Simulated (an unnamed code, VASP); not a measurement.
**GeF2 (1T-GeF2, 1 layer): VASP beside the unnamed code**

Wanted: the spread between two codes on one cell, functional and k mesh. Of the first pair: The structure shown is the start of the unnamed-code relaxation below; VASP solves that cell, so the two are compared at the walk's first step.

Program: the unnamed code. Level of theory: plane waves, with VASP 6.6.1 beside it; PBE. Results are calculated unless marked as measured.

### 1. Set-up

The cell holds 3 atoms: 2 F and 1 Ge. Its edges and angles: a = 2.413 Å, b = 2.413 Å, c = 17.051 Å, α = 90.0°, β = 90.0°, γ = 120.0°. Vacuum lies along c.

### 2. The unnamed code: relaxation, PBE

The unnamed code runs on its default PAW (the set named soft_2) files.

The two programs are compared at the cell with which this relaxation starts, whose forces are those of its first step.

File input.yaml:

```yaml
crystal:
  lattice:
    - [2.41304, 0.0, 0.0]
    - [-1.20652, 2.0897539403, 0.0]
    - [0.0, 0.0, 17.0513208618]
  atoms:
    - { symbol: F, position: [0.6666666667, 0.3333333333, 0.4398486229] }
    - { symbol: Ge, position: [0.0, 0.0, 0.5] }
    - { symbol: F, position: [0.3333333333, 0.6666666667, 0.5601513771] }
kpoints:
  mp_grid: { grid: [12, 12, 1] }
hamiltonian:
  xc: pbe
scf:
  occupations: { method: fermi_dirac, width: 0.05 }
  convergence: { dr2_threshold: 1.0e-08 }
efield:
  axis: 3
  dipole_correction: true
  ramp_position: 0.97
  ramp_width: 0.04
relax:
  f_tol: 0.01
  cell: { fix: [c, alpha, beta] }
output:
  write_potential: true
  write_density: true
  volumetric_format: npy
```

Run with:

```bash
$ dft run input.yaml --threads 2 --pin off --max-ram 4096MiB --backend cpu --events-out ev --progress --plain --runs-dir out
```

Numbers of over 12 decimals in the logs are rounded to 6 here.

Output:

```text
Warning: relax.cell: scf.convergence.dr2_threshold = 1e-8 eV is looser than the 3e-10 eV advised for a relaxation that steers and ends on the stress (1e-10 eV for each atom of the cell: 3). What an SCF threshold leaves in a stress goes as its square root, and in the free energy as the threshold itself, and one threshold admits the most on a small cell: [figures from the program's tests cut] Set scf.convergence.dr2_threshold to 3e-10 eV or tighter. The threshold is an SCF's pass mark: one that does not reach it within its budget of iterations ends unconverged, or closes short of it on a stop that the run arms, and scf.convergence.dr2_threshold's page says what that costs each kind of run
Engine: dft, aarch64-unknown-linux-gnu
Pseudopotentials: kind: paw
Pseudopotential: F, paw, valence charge 7, recommended cutoff 420 eV (normal), F.paw
Pseudopotential: Ge, paw, valence charge 14, recommended cutoff 420 eV (normal), Ge.paw
Functional definition: PBE
  parameter kappa = 0.804
  parameter beta = 0.066725
  exchange = pbe_x(kappa = kappa, mu = beta*pi^2/3)
  correlation = pbe_c(beta = beta)
Crystal: 3 atoms, lattice volume = 85.984 Å³
Basis set: ecut = 420 eV, 1623 PW (Γ), exchange–correlation on 36×36×240 points (8 copies of the dense FFT grid, shifted against one another)
Bands: 18, of which v1, the nominal top of the filled ones, is band 14 counted from 1 (13 counted from 0)
Symmetry: 6 space group operations
k-points: 19 of 144 (time reversal used)
Non-local potential: F, projectors of the file, l = 0: 2, l = 1: 2, l = 2: 1
Non-local potential: Ge, projectors of the file, l = 0: 2, l = 1: 2, l = 2: 3, l = 3: 1
PAW form: soft (Blöchl's): semilocal exchange-correlation on the pseudo side does not see the compensation charge
PAW one-centre angular grid: F, 110 points (default); XC on 64 Gauss nodes
PAW one-centre angular grid: Ge, 590 points (default); XC on 64 Gauss nodes
Initial density: superposition of atomic densities (neutral atoms: chi_scale 0, normalization atom), corrected by the library's trained network
Initial wavefunctions: pseudopotential atomic-orbital guess
Functional: x = pbe(κ = 0.804, μ = 0.219515), c = pbe(β = 0.066725)
SCF iter   1: F=—  HF=-5896.483935 eV  |F-HF|=—  |Δ(HF+E_count)|=         —  Δρ=1.82e-2  dr2=6.15e0  ethr=1.77e-3  p=-0.001 e·Å  D=-1.40e-3 V/Å  ΔV_dip=0.02 eV  dr2_dipole=1.61e-2  V_vac-E_F(+/−)=-1.05/-1.08 eV  ⟨swp⟩=8.5  Hψ=5043  notcnv=0  defer=5
efield: sawtooth ramp at fractional position 0.9700 (set: `efield.ramp_position`, or a place that a band, a saddle search or an elastic batch's reference lends), width 0.0400; the density the first Hamiltonian is built on has a dipole p = -0.001 e·Å; the dipole correction subtracts the counter field D = -1.40e-3 V/Å, which shifts the + side's vacuum level by +0.02 eV against the − side's; the planar-averaged density in the ramp window peaks in size at 1.2e-4 e/Å³
automatic band count: the SCF goes on with 22 bands, as 18 were too few: the levels above may hold too much charge
preconditioner: auto → LDOS  [metal: Δε(μ)=0.103 eV  Ē_g=26.253 eV  σ=0.050 eV  W_gap=0.44  n_scr=12 (ndim 8)  ℏωp=21.2 eV  f_vac=0.723  D(μ)=2.01/eV (n_scr^D=10)  β→1.0]
SCF iter   2: F=—  HF=-5896.259074 eV  |F-HF|=—  |Δ(HF+E_count)|=   2.25e-1  Δρ=8.89e-3  dr2=1.31e0  ethr=1.77e-3  p=0.000 e·Å  D=8.78e-4 V/Å  ΔV_dip=-0.01 eV  dr2_dipole=1.91e-3  V_vac-E_F(+/−)=0.05/0.07 eV  ⟨swp⟩=3.1  Hψ=789  notcnv=0  defer=32
SCF iter   3: F=—  HF=-5896.175380 eV  |F-HF|=—  |Δ(HF+E_count)|=   8.37e-2  Δρ=4.39e-3  dr2=1.31e-1  ethr=1.77e-3  p=0.002 e·Å  D=3.21e-3 V/Å  ΔV_dip=-0.05 eV  dr2_dipole=9.00e-5  V_vac-E_F(+/−)=0.92/0.99 eV  ⟨swp⟩=3.0  Hψ=646  notcnv=0  defer=34
SCF iter   4: F=—  HF=-5896.170752 eV  |F-HF|=—  |Δ(HF+E_count)|=   4.63e-3  Δρ=1.39e-3  dr2=5.44e-3  ethr=4.67e-4  p=0.002 e·Å  D=4.18e-3 V/Å  ΔV_dip=-0.07 eV  dr2_dipole=1.20e-5  V_vac-E_F(+/−)=1.21/1.29 eV  ⟨swp⟩=3.3  Hψ=634  notcnv=0  defer=34
SCF iter   5: F=—  HF=-5896.178214 eV  |F-HF|=—  |Δ(HF+E_count)|=   7.46e-3  Δρ=1.05e-3  dr2=3.78e-3  ethr=1.94e-5  p=0.000 e·Å  D=4.01e-4 V/Å  ΔV_dip=-0.01 eV  dr2_dipole=1.03e-6  V_vac-E_F(+/−)=1.20/1.21 eV  ⟨swp⟩=3.6  Hψ=997  notcnv=0  defer=37
SCF iter   6: F=—  HF=-5896.180119 eV  |F-HF|=—  |Δ(HF+E_count)|=   1.90e-3  Δρ=7.54e-4  dr2=5.87e-3  ethr=1.35e-5  p=-0.001 e·Å  D=-2.06e-3 V/Å  ΔV_dip=0.04 eV  dr2_dipole=3.48e-5  V_vac-E_F(+/−)=1.29/1.26 eV  ⟨swp⟩=3.3  Hψ=894  notcnv=0  defer=37
[...]
SCF iter   1: F=—  HF=-5911.698178 eV  |F-HF|=—  |Δ(HF+E_count)|=         —  Δρ=5.59e-4  dr2=3.47e-5  ethr=2.35e-7  p=0.000 e·Å  D=1.17e-5 V/Å  ΔV_dip=-0.00 eV  dr2_dipole=3.79e-11  V_vac-E_F(+/−)=5.50/5.50 eV  ⟨swp⟩=3.0  Hψ=3123  notcnv=0
efield: sawtooth ramp at fractional position 0.9700 (set: `efield.ramp_position`, or a place that a band, a saddle search or an elastic batch's reference lends), width 0.0400; the density the first Hamiltonian is built on has a dipole p = 0.000 e·Å; the dipole correction subtracts the counter field D = 1.17e-5 V/Å, which shifts the + side's vacuum level by -0.00 eV against the − side's; the planar-averaged density in the ramp window peaks in size at 1.3e-5 e/Å³
preconditioner: auto → none  [insulator: Δε(μ)=2.690 eV  Ē_g=21.215 eV  σ=0.050 eV  W_gap=1.00  n_scr=10 (ndim 8)  ℏωp=14.3 eV  f_vac=0.743  D(μ)=0.00/eV (n_scr^D=0)  ε∞_Penn≈1.5]
SCF iter   2: F=—  HF=-5911.706929 eV  |F-HF|=—  |Δ(HF+E_count)|=   8.75e-3  Δρ=2.72e-4  dr2=1.51e-5  ethr=1.24e-7  p=0.000 e·Å  D=7.42e-6 V/Å  ΔV_dip=-0.00 eV  dr2_dipole=9.07e-11  V_vac-E_F(+/−)=5.50/5.50 eV  ⟨swp⟩=2.0  Hψ=741  notcnv=0
SCF iter   3: F=—  HF=-5911.710207 eV  |F-HF|=—  |Δ(HF+E_count)|=   3.28e-3  Δρ=1.40e-4  dr2=4.43e-6  ethr=5.39e-8  p=0.000 e·Å  D=1.42e-5 V/Å  ΔV_dip=-0.00 eV  dr2_dipole=2.94e-10  V_vac-E_F(+/−)=5.50/5.50 eV  ⟨swp⟩=2.0  Hψ=701  notcnv=0
SCF iter   4: F=—  HF=-5911.711644 eV  |F-HF|=—  |Δ(HF+E_count)|=   1.44e-3  Δρ=1.34e-5  dr2=6.91e-8  ethr=1.58e-8  p=0.000 e·Å  D=3.60e-6 V/Å  ΔV_dip=-0.00 eV  dr2_dipole=5.67e-10  V_vac-E_F(+/−)=5.50/5.50 eV  ⟨swp⟩=2.3  Hψ=721  notcnv=0
SCF iter   5: F=—  HF=-5911.711675 eV  |F-HF|=—  |Δ(HF+E_count)|=   3.10e-5  Δρ=5.31e-6  dr2=3.09e-8  ethr=3.57e-11  p=0.000 e·Å  D=2.24e-5 V/Å  ΔV_dip=-0.00 eV  dr2_dipole=2.47e-9  V_vac-E_F(+/−)=5.50/5.50 eV  ⟨swp⟩=13.6  Hψ=3009  notcnv=0
SCF iter   6: F=—  HF=-5911.711681 eV  |F-HF|=—  |Δ(HF+E_count)|=   5.48e-6  Δρ=4.36e-6  dr2=4.56e-8  ethr=1.10e-10  p=-0.000 e·Å  D=-7.08e-6 V/Å  ΔV_dip=0.00 eV  dr2_dipole=4.36e-9  V_vac-E_F(+/−)=5.50/5.50 eV  ⟨swp⟩=2.8  Hψ=715  notcnv=0
iter 7 met the thresholds in force, and the SCF goes on: an eigenvalue changes by 7.80 meV, over its tolerance of 3.16 meV (output.eigenvalues, Limitations)
SCF iter   7: F=-5911.711682 eV  HF=-5911.711682 eV  |F-HF|=2.73e-7  |Δ(HF+E_count)|=   1.17e-6  Δρ=1.13e-6  dr2=2.83e-9  ethr=3.57e-11  p=0.000 e·Å  D=5.65e-6 V/Å  ΔV_dip=-0.00 eV  dr2_dipole=2.57e-10  V_vac-E_F(+/−)=5.50/5.50 eV  ⟨swp⟩=9.8  Hψ=2635  notcnv=0
SCF iter   8: F=-5911.711682 eV  HF=-5911.711682 eV  |F-HF|=7.47e-9  |Δ(HF+E_count)|=   2.68e-7  Δρ=1.99e-7  dr2=7.26e-11  ethr=1.01e-11  p=0.000 e·Å  D=9.20e-6 V/Å  ΔV_dip=-0.00 eV  dr2_dipole=4.79e-12  V_vac-E_F(+/−)=5.50/5.50 eV  ⟨swp⟩=7.8  Hψ=2320  notcnv=0
SCF 25 converged in 8 iterations: F = -5911.711682 eV  dr2 = 7.26e-11
relax step  25: F+E_penalty+E_count = -5911.71168234 eV  Δ(F+E_penalty+E_count) = -9.740e-3 eV  max|allowed force component| = 2.719e-3 eV/Å  Δτ_max = 0.0000 Å  P = +0.024 GPa  Ω = 190.054 Å³  fix = [c, alpha, beta]  reactions: c -0.005 GPa  stress off target by 3.77e-2 GPa on what of the cell is left free  SCF on the basis re-selected at this cell (its energy is not comparable with the rows above)  (8 SCF iters)
basis re-selected at this cell: Δ(F+E_penalty+E_count) = -9.740e-3 eV, ΔP = +0.026 GPa vs the last step (what re-selecting the basis moved, of the pressure what is left beyond the Pulay correction that the steps carried, after the strain that the cell walked since its last selection, with what the two solves' SCF thresholds leave and, on support functions, any second-order correction that the steps lacked; it is no m [...]
WARN: The output density's exchange-correlation potential varies sharply where the density is thin. Do not read a vacuum level from v_tot or v_xc, or from such a field of the output density. On a cell that repeats whose density bears no net charge and no dipole along the vacuum's axis use v_es (v_loc + v_h of the components); under efield.dipole_correction with no amplitude use v_es + v_field, which holds any externa [...]
SCF converged after 8 iterations
an eigenvalue changed by more than its tolerance at an iteration that met the thresholds in force, so the SCF went on 1 time: the last check found none over its tolerance
Free energy (F): -5911.711682 eV
Harris-Foulkes:  -5911.711682 eV  (|F-HF|=7.47e-9)
Internal energy: -5911.711682 eV  (E = F + TS)
E sigma→0 (E₀):  -5911.711682 eV
Fermi energy:    -2.894736 eV
Dipole field:    D = 0.000012 V/Å  (p = 0.000013 e·Å, saw-weighted, corrected)
Work function:   Φ+ = 5.4959 eV   Φ− = 5.4961 eV
Levels:          The Fermi level and band energies are counted from a zero that moves with the ramp; work functions are not
--- Per-component energies (eV) ---
  E_band       = -495.200973
  E_kinetic    = 518.547055
  E_local      = -16050.960809  (includes V_loc(G=0)·N_el)
  E_nonlocal   = 557.236611
  E_hartree    = 7587.132761
  E_xc         = -233.939239
  E_vxc        = -266.957475  (∫ρ·V_xc dr)
  E_paw        = -2411.100139  (= ΣΔE_a)
  E_vpaw       = -427.336210  (= ΣTr[D̂ρ^β])
  E_aug_tail   = 0.004575  (compensation charges beyond the density's cutoff)
  E_efield     = 0.000000  (sawtooth field / dipole correction)
  E_vefield    = -0.000058  (∫n·V_field dr)
  E_ewald      = 4121.367502
  E_smearing   = -0.000000  (= −TS)
  E_closure    = 0.000000  (closes the sum)
  Σ components = -5911.711682   (vs F -5911.711682, Δ=0.00e0)
--- Forces (eV/Å), atoms counted from 1 ---
  atom   1  F      0.00000000     0.00000000     0.00271883
  atom   2  Ge     0.00000000    -0.00000000    -0.00023413
  atom   3  F      0.00000000    -0.00000000    -0.00248375
  max |Σ_I F_I| component: 9.46e-7 eV/Å
--- Stress (GPa, compression-positive) ---
        0.037720       0.000000      -0.000000
        0.000000       0.037720       0.000000
       -0.000000       0.000000      -0.004839
  P = ⅓ Tr σ = 0.0235 GPa (0.235 kbar)
--- Band table (eV; the first three rows and the last of 19) ---
  k-point 0: bands = [... 10 lower, -7.6158, -7.6158, -6.9968, -6.2197, -1.5833, 2.1374, 2.1374, 2.1693, ... 4 higher]
  k-point 1: bands = [... 10 lower, -7.5611, -7.5068, -6.9580, -6.0505, -1.4540, 1.7981, 2.1910, 2.3846, ... 4 higher]
  k-point 2: bands = [... 10 lower, -7.5535, -7.4065, -6.9061, -5.6623, -1.1140, 1.3248, 2.3334, 2.7062, ... 4 higher]
  k-point 18: bands = [... 10 lower, -8.0251, -6.9851, -6.9850, -4.2764, 0.8261, 1.4290, 1.4290, 6.1746, ... 4 higher]
--- Relaxed structure (21 steps of the walk, 21 accepted, 4 SCFs on fresh bases) ---
  F+E_penalty+E_count = -5911.71168234 eV   max|allowed force component| = 2.719e-3 eV/Å   (the final SCF, on the basis selected at the relaxed cell)
  cell:  # Å, volume = 190.0535 Å³
    - [3.587514, 0, 0]
    - [-1.793757, 3.106879, 0]
    - [0, 0, 17.0513208618]
  atoms:
    - { symbol: F, position: [0.666667, 0.333333, 0.442504] }
    - { symbol: Ge, position: [0, 0, 0.500001] }
    - { symbol: F, position: [0.333333, 0.666667, 0.557494] }
```

Elapsed: 53 s, on 2 threads of Arm Neoverse V2, shared host; peak memory 0.42 GiB.

### 3. VASP: single point, PBE, start cell, pair 1

The same cell, functional, mesh and smearing now go to VASP, with its own data sets.

Lines of VASP's logs that name or quote its potential files are left out.

File INCAR:

```
SYSTEM = GeF2
PREC = Accurate
ENCUT = 520
EDIFF = 1E-06
NELM = 120
ISMEAR = -1
SIGMA = 0.05
LREAL = .FALSE.
ALGO = Normal
GGA = PE
NBANDS = 20
LORBIT = 11
LWAVE = .FALSE.
LCHARG = .FALSE.
ISIF = 2
LDIPOL = .TRUE.
IDIPOL = 3
DIPOL = 0.5 0.5 0.5
LVHAR = .TRUE.
LASPH = .TRUE.
GGA_COMPAT = .FALSE.
EFERMI = MIDGAP
NELMDL = -8
```

File POSCAR:

```
GeF2
1.0
    2.4130400000      0.0000000000      0.0000000000
   -1.2065200000      2.0897540000      0.0000000000
    0.0000000000      0.0000000000     17.0513210000
F Ge
2 1
Direct
    0.6666667464      0.3333334928      0.4398486194
    0.3333332536      0.6666665072      0.5601513806
    0.0000000000      0.0000000000      0.4999999707
```

File KPOINTS:

```
Automatic mesh
0
Gamma
12 12 1
0 0 0
```

Potentials, in the order of the species: F and Ge_d (PBE family, release 64).

Run with:

```bash
$ mpirun -np 1 vasp_std
```

Output:

```text
[banner, memory and clock lines left out]
running    1 mpi-ranks, on    1 nodes
 distrk:  each k-point on    1 cores,    1 groups
 distr:  one band on    1 cores,    1 groups

 POSCAR found type information on POSCAR F Ge
 POSCAR found :  2 types and       3 ions
 LDA part: xc-table for (Slater+PW92), standard interpolation
 POSCAR, INCAR and KPOINTS ok, starting setup
 FFT: planning ... GRIDC
 FFT: planning ... GRID_SOFT
 FFT: planning ... GRID
 WAVECAR not read
 entering main loop
       N       E                     dE             d eps       ncg     rms          rms(c)
DAV:   1     0.356525218482E+03    0.35653E+03   -0.14974E+04   912   0.240E+03
DAV:   2     0.458924106665E+02   -0.31063E+03   -0.29591E+03   880   0.742E+02
DAV:   3     0.211444936135E+01   -0.43778E+02   -0.43115E+02  1024   0.176E+02
DAV:   4     0.386231962962E+00   -0.17282E+01   -0.17198E+01   916   0.399E+01
DAV:   5     0.333628001121E+00   -0.52604E-01   -0.52596E-01  1108   0.646E+00
DAV:   6     0.332755538873E+00   -0.87246E-03   -0.87243E-03   984   0.597E-01
DAV:   7     0.332735083629E+00   -0.20455E-04   -0.20455E-04  1108   0.963E-02
DAV:   8     0.332734650643E+00   -0.43299E-06   -0.43271E-06   900   0.108E-02    0.117E+01
DAV:   9     0.196835791284E+01    0.16356E+01   -0.50409E+00  1072   0.301E+01    0.532E+00
DAV:  10     0.202498845159E+01    0.56631E-01   -0.41057E-01   852   0.694E+00    0.262E+00
DAV:  11     0.203924336080E+01    0.14255E-01   -0.46625E-02  1060   0.537E+00    0.369E-01
DAV:  12     0.203962920861E+01    0.38585E-03   -0.10164E-02  1060   0.239E+00    0.123E-01
DAV:  13     0.203950684496E+01   -0.12236E-03   -0.87571E-04   992   0.452E-01    0.539E-02
DAV:  14     0.203946262858E+01   -0.44216E-04   -0.21641E-04   984   0.393E-01    0.140E-02
DAV:  15     0.203941841636E+01   -0.44212E-04   -0.20229E-05   900   0.514E-02    0.107E-02
DAV:  16     0.203929474182E+01   -0.12367E-03   -0.12767E-04   880   0.581E-02    0.977E-03
DAV:  17     0.203925567662E+01   -0.39065E-04   -0.13852E-05   836   0.196E-02    0.487E-03
DAV:  18     0.203920793869E+01   -0.47738E-04   -0.21559E-05   764   0.279E-02    0.391E-03
DAV:  19     0.203917863469E+01   -0.29304E-04   -0.12716E-05   700   0.824E-03    0.178E-03
DAV:  20     0.203916511013E+01   -0.13525E-04   -0.37108E-06   656   0.131E-02    0.984E-04
DAV:  21     0.203915523753E+01   -0.98726E-05   -0.24112E-06   648   0.958E-03    0.607E-04
DAV:  22     0.203915485968E+01   -0.37784E-06   -0.88603E-08   652   0.170E-03
   1 F= 0.20391549E+01 E0= 0.20441293E+01  d E =-.994884E-02
```

(Continued in part 2 of 2.)

[Lines on the potential files, build, host, timing and source positions are cut from VASP's logs without a mark.]

[Logs are printed without paths, hosts, clocks, repeated set-up lines and the standing remarks that a program may print on its own settings, such as how far it seeks lower states.]

[Hosts, paths, dates, database ids (printed as entryN), source tags and the programs' standing remarks are cut or masked in the printed files.]

[VASP runs that did not converge can be left out without a line of their own.]
